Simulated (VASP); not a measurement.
Here is the system:

```
CELL_PARAMETERS angstrom
      3.18309     0.00000     0.00000
      0.00000     3.18309     0.00000
      0.00000     0.00000     3.18309
ATOMIC_POSITIONS crystal
  Zn 0.50000 0.50000 0.50000
  Au 0.00000 0.00785 0.00000
```

These are PBE GGA, VASP's PBE PAW potentials (set 64) (plane waves; VASP) values and carry that method's errors. Run with 480 eV cut-off, 10×10×10 Γ-centred mesh, first-order Methfessel-Paxton smearing of 0.10 eV, potentials Zn Au.

Q: Give the force on each atom (eV/Å).

A: 
| atom | Fx | Fy | Fz |
|---|---|---|---|
| Zn1 | 0.000 | 0.076 | 0.000 |
| Au2 | 0.000 | -0.076 | 0.000 |

Q: Give the stress tensor in GPa (positive for a compressed cell).

A: 
```
0.28  0.00  0.00
0.00  0.25  0.00
0.00  0.00  0.28
```
The pressure is its mean diagonal, 0.27 GPa.

The compound is AuZn in the CsCl type structure. This cell was strained or had an atom moved on purpose. The electron count is odd and the run is not spin-polarised, which forces a metal.
